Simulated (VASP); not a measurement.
# BeNi (F-43m) in VASP: single point with PBE

Aim: the single point of BeNi with PBE.

Everything below comes from runs of VASP 6.6.1. Logs are shortened: lines on timing, memory, paths and dates and some standing lists are left out, and cuts for length are marked.

## 1. The cell of the first run

It takes space group F-43m (No. 216, cubic). The conventional cell has a = 4.371 Å, b = 4.371 Å, c = 4.371 Å, α = 90.00°, β = 90.00°, γ = 90.00°. Within 2.5 Å of Ni (site symmetry -43m) lie 4 Be at 1.89 Å. Within 2.5 Å of Be (site symmetry -43m) lie 4 Ni at 1.89 Å.

## 2. Single point, PBE

Input file INCAR:

```
PREC     = Accurate       # precision mode
ENCUT    = 600            # plane-wave cutoff, eV
EDIFF    = 1E-6           # SCF threshold, eV
ISMEAR   = -1             # smearing method
SIGMA    = 0.1            # smearing width, eV
LREAL    = F              # projectors in reciprocal space
LASPH    = T              # aspherical terms in the spheres
NELM     = 120            # most SCF steps
ALGO     = Normal         # electronic algorithm
ISIF     = 2              # what is computed and relaxed
LWAVE    = F              # write WAVECAR
LCHARG   = F              # write CHGCAR
GGA      = PE             # functional
NBANDS   = 20             # bands
GGA_COMPAT= F
```

Input file KPOINTS:

```
regular mesh
0
Gamma
  8 8 4
```

Input file POSCAR:

```
BeNi
1.0
    0.0000000000      2.1853810000      2.1853810000
    2.1853810000      0.0000000000      2.1853810000
    4.3707620000      4.3707620000      0.0000000000
Ni Be
2 2
Direct
    0.0000000000      0.0000000000      0.0000000000
    0.0000000000      0.0000000000      0.5000000000
    0.2500000000      0.2500000000      0.1250000000
    0.2500000000      0.2500000000      0.6250000000
```

Potentials or basis: VASP PAW PBE potentials, release 64 (Ni, Be).

Launch:

```console
$ cat potpaw_PBE.64/Ni/POTCAR potpaw_PBE.64/Be/POTCAR > POTCAR
$ mpirun -np 1 vasp_std > vasp.out
```

OUTCAR:

```text
PREC = Accurate
   ENCUT = 600
   EDIFF = 1E-6
   ISMEAR = -1
   LREAL = F
   LASPH = T
   NELM = 120
   ISIF = 2
   GGA = PE

 ion  position               nearest neighbor table
   1  0.000  0.000  0.000-   3 1.89   4 1.89   3 1.89   3 1.89
   2  0.000  0.000  0.500-   4 1.89   3 1.89   4 1.89   4 1.89
   3  0.250  0.250  0.125-   1 1.89   1 1.89   1 1.89   2 1.89
   4  0.250  0.250  0.625-   2 1.89   2 1.89   1 1.89   2 1.89

  LATTYP: Found a trigonal (rhomboedric) cell.
 ALAT       =     5.3530683436
 COS(alpha) =     0.8333333333

  Lattice vectors:

 A1 = (   4.3707620000,   2.1853810000,  -2.1853810000)
 A2 = (   2.1853810000,   2.1853810000,  -4.3707620000)
 A3 = (   2.1853810000,   4.3707620000,  -2.1853810000)

Analysis of symmetry for initial positions (statically):
=====================================================================
 Subroutine PRICEL returns following result:

  LATTYP: Found a face centered cubic cell.
 ALAT       =     4.3707620000

  Lattice vectors:

 A1 = (   0.0000000000,   2.1853810000,   2.1853810000)
 A2 = (   2.1853810000,   0.0000000000,   2.1853810000)
 A3 = (   2.1853810000,   2.1853810000,   0.0000000000)

   2 primitive cells build up your supercell.

 Routine SETGRP: Setting up the symmetry group for a
 trigonal (rhombohedral) supercell.

 Subroutine GETGRP returns: Found  6 space group operations
 (whereof  6 operations were pure point group operations)
 out of a pool of 12 trial point group operations.

The static configuration has the point symmetry C_3v.

Analysis of symmetry for dynamics (positions and initial velocities):
=====================================================================
 Subroutine PRICEL returns following result:

  LATTYP: Found a face centered cubic cell.
 ALAT       =     4.3707620000

  Lattice vectors:

 A1 = (   0.0000000000,   2.1853810000,   2.1853810000)
 A2 = (   2.1853810000,   0.0000000000,   2.1853810000)
 A3 = (   2.1853810000,   2.1853810000,   0.0000000000)

   2 primitive cells build up your supercell.

 Routine SETGRP: Setting up the symmetry group for a
 trigonal (rhombohedral) supercell.

 Subroutine GETGRP returns: Found  6 space group operations
 (whereof  6 operations were pure point group operations)
 out of a pool of 12 trial point group operations.

The dynamic configuration has the point symmetry C_3v.

 Subroutine INISYM returns: Found  6 space group operations
 (whereof  6 operations are pure point group operations),
 and found     2 'primitive' translations

----------------------------------------------------------------------------------------

                                     Primitive cell

  volume of cell :      20.8743

  direct lattice vectors                    reciprocal lattice vectors
     0.000000000  2.185381000  2.185381000    -0.228793057  0.228793057  0.228793057
     2.185381000  0.000000000  2.185381000     0.228793057 -0.228793057  0.228793057
     2.185381000  2.185381000  0.000000000     0.228793057  0.228793057 -0.228793057

  length of vectors
     3.090595449  3.090595449  3.090595449     0.396281199  0.396281199  0.396281199

  position of ions in fractional coordinates (direct lattice)
     0.000000000  0.000000000  0.000000000
     0.250000000  0.250000000  0.250000000

  ion indices of the primitive-cell ions
   primitive index   ion index
                 1           1
                 2           3

----------------------------------------------------------------------------------------

 KPOINTS: regular mesh

Automatic generation of k-mesh.
 Grid dimensions read from file:
 generate k-points for:    8    8    4

 Generating k-lattice:

  Cartesian coordinates                     Fractional coordinates (reciprocal lattice)
    -0.028599132  0.028599132  0.028599132     0.125000000  0.000000000  0.000000000
     0.028599132 -0.028599132  0.028599132     0.000000000  0.125000000  0.000000000
     0.028599132  0.028599132 -0.028599132     0.000000000  0.000000000  0.250000000

  Length of vectors
     0.049535150  0.049535150  0.049535150

  Shift w.r.t. Gamma in fractional coordinates (k-lattice)
     0.000000000  0.000000000  0.000000000

 -----------------------------------------------------------------------------
|                                                                             |
|           W    W    AA    RRRRR   N    N  II  N    N   GGGG   !!!           |
|           W    W   A  A   R    R  NN   N  II  NN   N  G    G  !!!           |
|           W    W  A    A  R    R  N N  N  II  N N  N  G       !!!           |
|           W WW W  AAAAAA  RRRRR   N  N N  II  N  N N  G  GGG   !            |
|           WW  WW  A    A  R   R   N   NN  II  N   NN  G    G                |
|           W    W  A    A  R    R  N    N  II  N    N   GGGG   !!!           |
|                                                                             |
|     Your reciprocal lattice and k-lattice belong to different lattice       |
|     classes:                                                                |
|                                                                             |
|        The reciprocal lattice is rhombohedral (trigonal),                   |
|        whereas your k-lattice is body-centered cubic.                       |
|                                                                             |
|     Results are often still useful ...                                      |
|                                                                             |
 -----------------------------------------------------------------------------

 Subroutine IBZKPT returns following result:
 ===========================================

 Found     35 irreducible k-points:

 Following reciprocal coordinates:
            Coordinates               Weight
  0.000000  0.000000  0.000000      1.000000
  0.125000  0.000000  0.000000      6.000000
  0.250000  0.000000  0.000000      6.000000
  0.375000  0.000000  0.000000      6.000000
  0.500000  0.000000  0.000000      3.000000
  0.125000  0.125000  0.000000      6.000000
[... 16 lines left out ...]
  0.500000  0.000000  0.250000      6.000000
 -0.250000  0.000000  0.250000      6.000000
 [... further k-points ...]
   k-points           NKPTS =     35   k-points in BZ     NKDIM =     35   number of bands    NBANDS=     20
   number of dos      NEDOS =    301   number of ions     NIONS =      4
   total plane-waves  NPLWV =  39200
   dimension x,y,z NGX =    28 NGY =   28 NGZ =   50
   dimension x,y,z NGXF=    56 NGYF=   56 NGZF=  100
   ions per type =               2   2
   NGX,Y,Z   is equivalent  to a cutoff of  15.06, 15.06, 13.45 a.u.
   NGXF,Y,Z  is equivalent  to a cutoff of  30.12, 30.12, 26.90 a.u.
 SYSTEM =  unknown system
   PREC   = accura    normal or accurate (medium, high low for compatibility)
   ISTART =      0    job   : 0-new  1-cont  2-samecut
   ICHARG =      2    charge: 1-file 2-atom 10-const
   ISPIN  =      1    spin polarized calculation?
   LNONCOLLINEAR =      F non collinear calculations
   LSORBIT =      F    spin-orbit coupling
   LASPH  =      T    aspherical Exc in radial PAW
   ENCUT  =  600.0 eV  44.10 Ry    6.64 a.u.   6.17  6.17 12.35*2*pi/ulx,y,z
   NELM   =    120;   NELMIN=  2; NELMDL= -5     # of ELM steps
   EDIFF  = 0.1E-05   stopping-criterion for ELM
   LREAL  =      F    real-space projection
   EDIFFG = 0.1E-04   stopping-criterion for IOM
   NSW    =      0    number of steps for IOM
   IBRION =     -1    ionic relax: 0-MD 1-quasi-New 2-CG
   NFREE  =      0    steps in history (QN), initial steepest desc. (CG)
   ISIF   =      2    stress and relaxation
   ISYM   =      2    0-nonsym 1-usesym 2-fastsym
   POTIM  = 0.5000    time-step for ionic-motion
   TEBEG  =    0.0;   TEEND  =   0.0 temperature during run
   PSTRESS=    0.0 pullay stress
   NELECT =      24.0000    total number of electrons
   NUPDOWN=      -1.0000    fix difference up-down
   EMIN   =  10.00;   EMAX   =-10.00  energy-range for DOS
   EFERMI =   0.00;   METHOD = LEGACY
   ISMEAR =    -1;   SIGMA  =   0.10  broadening in eV -4-tet -1-fermi 0-gaus
   EFERMI_NEDOS =   21; number of points for ismear=-14 and -15
   IALGO  =     38    algorithm
   IMIX   =      4    mixing-type and parameters
     AMIX     =   0.40;   BMIX     =  1.00
     AMIX_MAG =   1.60;   BMIX_MAG =  1.00
  volume/ion in A,a.u.               =      10.44        70.43
  Fermi-wavevector in a.u.,A,eV,Ry     =   1.361230  2.572351 25.210865  1.852946
  Thomas-Fermi vector in A             =   2.487824
   LORBIT       =      0    0 simple, 1 ext, 2 COOP (PROOUT), +10 PAW based schemes
   GGA     = PE    functional components
   LHFCALC =     F    Hartree Fock is set to
   AEXX    =    0.0000 exact exchange contribution
   IVDW    =     0    specifies the selected vdW correction
   LEPSILON=     F    determine dielectric tensor
   LRPA    =     F    only Hartree local field effects (RPA)
 non-spin polarized calculation
  energy-cutoff  :      600.00
  volume of cell :       41.75
 maximum number of plane-waves:      1425
 NGX is ok and might be reduce to    28
   NGX = 13   NGY = 13   NGZ = 25

 number of electron      23.9999997 magnetization

 Free energy of the ion-electron system (eV)
  ---------------------------------------------------
  ext. energy  EPLUGINS =         0.00000000
  ---------------------------------------------------
  free energy    TOTEN  =       -14.30386566 eV

  energy without entropy =      -14.27542811  energy(sigma->0) =      -14.28964689

 E-fermi :   6.6518     XC(G=0): -11.4016

 val. band max:        6.6227517017   @ k =   0.5000   0.0000   0.0000
 cond. band min:       6.7834685088   @ k =   0.5000   0.3750   0.2500
 fundamental gap:      0.1607168071
 Fermi energy:         6.6517841656

 k-point     1 :       0.0000    0.0000    0.0000
  band No.  band energies     occupation
      1      -1.9765      2.00000
      2       1.9163      2.00000
      3       3.2332      2.00000
      4       3.6911      2.00000
      5       3.6911      2.00000
      6       3.6911      2.00000
[... 12 lines left out ...]
     19      20.7800      0.00000
     20      20.7908      0.00000

 k-point     2 :       0.1250    0.0000    0.0000
  band No.  band energies     occupation
      1      -1.6414      2.00000
      2       1.9962      2.00000
      3       3.2244      2.00000
      4       3.6612      2.00000
      5       3.7686      2.00000
      6       3.7686      2.00000
[... 12 lines left out ...]
     19      18.9069      0.00000
     20      21.4561      0.00000

 k-point     3 :       0.2500    0.0000    0.0000
  band No.  band energies     occupation
      1      -0.6636      2.00000
      2       2.0911      2.00000
      3       3.3421      2.00000
      4       3.5785      2.00000
      5       3.9051      2.00000
      6       3.9051      2.00000
[... 12 lines left out ...]
     19      18.1693      0.00000
     20      21.4439      0.00000

 k-point     4 :       0.3750    0.0000    0.0000
  band No.  band energies     occupation
      1       0.8105      2.00000
      2       2.0908      2.00000
      3       3.3925      2.00000
      4       3.4408      2.00000
      5       3.9410      2.00000
      6       3.9410      2.00000
[... 429 lines left out ...]
 k-point    23 :       0.5000    0.0000    0.2500
  band No.  band energies     occupation
      1       1.9962      2.00000
      2       2.0908      2.00000
      3       3.2244      2.00000
      4       3.3925      2.00000
      5       3.9236      2.00000
      6       4.0598      2.00000
[... 12 lines left out ...]
     19      17.8668      0.00000
     20      18.9069      0.00000

 k-point    24 :      -0.2500    0.0000    0.2500
  band No.  band energies     occupation
      1       0.0649      2.00000
      2       0.7667      2.00000
      3       3.4498      2.00000
      4       3.5640      2.00000
      5       3.8707      2.00000
      6       4.0430      2.00000
[... 12 lines left out ...]
     19      18.3425      0.00000
     20      19.5772      0.00000

 [... further k-points ...]

------------------------ aborting loop because EDIFF is reached ----------------------------------------

  FORCE on cell =-STRESS in cart. coord.  units (eV):
  Direction    XX          YY          ZZ          XY          YZ          ZX
  --------------------------------------------------------------------------------------
  -------------------------------------------------------------------------------------
  Total        7.3425142      7.3425142      7.3425142      0.0001636     -0.0001636     -0.0001636
  in kB      281.7824208    281.7824208    281.7824208      0.0062784     -0.0062784     -0.0062784
  external PRESSURE =     281.7824208 kB  Pullay stress =       0.0000000 kB

 VOLUME and BASIS-vectors are now :
 -----------------------------------------------------------------------------
  energy-cutoff  :      600.00
  volume of cell :       41.75
      direct lattice vectors                 reciprocal lattice vectors
     0.000000000  2.185381000  2.185381000    -0.228793057  0.228793057  0.228793057
     2.185381000  0.000000000  2.185381000     0.228793057 -0.228793057  0.228793057
     4.370762000  4.370762000  0.000000000     0.114396529  0.114396529 -0.114396529

 POSITION                                       TOTAL-FORCE (eV/Angst)
 -----------------------------------------------------------------------------------
      0.00000      0.00000      0.00000         0.000022      0.000022     -0.000022
      2.18538      2.18538      0.00000         0.000022      0.000022     -0.000022
      1.09269      1.09269      1.09269        -0.000022     -0.000022      0.000022
      3.27807      3.27807      1.09269        -0.000022     -0.000022      0.000022
 -----------------------------------------------------------------------------------
    total drift:                                0.000087      0.000087     -0.000094

  FREE ENERGIE OF THE ION-ELECTRON SYSTEM (eV)
  ---------------------------------------------------
  free  energy   TOTEN  =       -14.3038656598 eV

  energy  without entropy=      -14.2754281114  energy(sigma->0) =      -14.28964689
```

It took 46 s on 1 thread of Intel Xeon Platinum 8259CL at 2.50GHz (Skylake/Cascade Lake), shared host; peak memory 0.2 GiB.

Results:

| Property | Result |
| --- | --- |
| Free energy | -14.3039 eV |
| Pressure | 28.2 GPa |
| Band gap on the k mesh | zero (bands 12 and 13 overlap by 0.47 eV) |

Levels at points of the mesh, in eV from the Fermi level:
| k point | band 10 | band 11 | band 12 | band 13 | band 14 | band 15 |
| --- | --- | --- | --- | --- | --- | --- |
| (0.00, 0.00, 0.00) | -1.66 | -1.40 | -1.40 | -0.03 | 7.68 | 7.68 |
| (0.50, 0.00, 0.00) | -1.40 | -1.27 | -0.80 | -0.03 | 0.97 | 3.28 |
| (0.00, 0.00, 0.50) | -1.67 | -1.67 | -1.67 | 4.72 | 4.72 | 8.84 |
| (0.50, 0.00, 0.50) | -1.38 | -1.05 | -1.05 | 0.95 | 0.95 | 4.52 |

Caveat: the cell stands under pressure. Spin polarisation is off, so any magnetic state and its effect on volume and gap are missing.

The gap in the log of VASP goes by the Fermi energy; the results here count the filled bands.